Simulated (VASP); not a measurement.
The system is BeCdO2.

```
CELL_PARAMETERS angstrom
1.50018 0.86613 6.11769
-1.50018 0.86613 6.11769
0.00000 -1.73226 6.11769
ATOMIC_POSITIONS crystal
Be 0.50000 0.50000 0.50000
Cd 0.00000 0.00000 0.00000
O 0.11120 0.11120 0.11120
O 0.88880 0.88880 0.88880
```

The cell was built by a generator and needn't be a form met in nature.

- Program: VASP 6.6.1
- Task: relaxation of cell and atoms
- Functional: PBE
- Potentials or basis: VASP PAW PBE potentials, release 64 (Be, Cd, O)
- Cutoff: 520 eV
- k mesh: 6 × 6 × 6
- Occupations: gaussian, width 0.15 eV
- Spin: no spin polarisation

At the start: pressure -11.3 GPa; volume 11.92 Å³/atom.

Q: Where does the relaxation end?

A: Over 5 steps the energy falls by 68.9 meV/atom and the volume is 10.74 Å³/atom (-9.9 %); space group R-3m (No. 166, to 0.05 Å).

Step by step:
| step | energy change (eV) | largest force (eV/Å) | pressure (GPa) | volume (Å³) |
| --- | --- | --- | --- | --- |
| 1 | 0.0000 | 0.9732 | -11.30 | 47.69 |
| 2 | -0.1908 | 1.1239 | 6.53 | 42.09 |
| 3 | -0.2281 | 1.0702 | 0.71 | 43.58 |
| 4 | -0.2596 | 0.5605 | 0.82 | 42.59 |
| 5 | -0.2756 | 0.0254 | 0.37 | 42.96 |

Final structure:
```cif
data_structure
_symmetry_space_group_name_H-M 'P 1'
_symmetry_Int_Tables_number 1
_cell_length_a 6.0643
_cell_length_b 6.0643
_cell_length_c 6.0643
_cell_angle_alpha 27.843
_cell_angle_beta 27.843
_cell_angle_gamma 27.843
_cell_volume 42.96
loop_
_atom_site_label
_atom_site_type_symbol
_atom_site_fract_x
_atom_site_fract_y
_atom_site_fract_z
_atom_site_occupancy
Be1 Be 0.50000 0.50000 0.50000 1
Cd1 Cd 0.00000 0.00000 0.00000 1
O1 O 0.11518 0.11518 0.11518 1
O2 O 0.88482 0.88482 0.88482 1
```

Caveat: the relaxation stopped at a loose force limit of 0.08 eV/Å, so its end isn't a converged minimum.

Cost: the PBE cell relaxation behind this (4 atoms in its input) took 55 s on 4 MPI ranks of Intel Xeon Platinum 8488C (Sapphire Rapids). The command was `mpirun -np 4 vasp_std > vasp.out`. The host was shared with other jobs, which can slow a run.
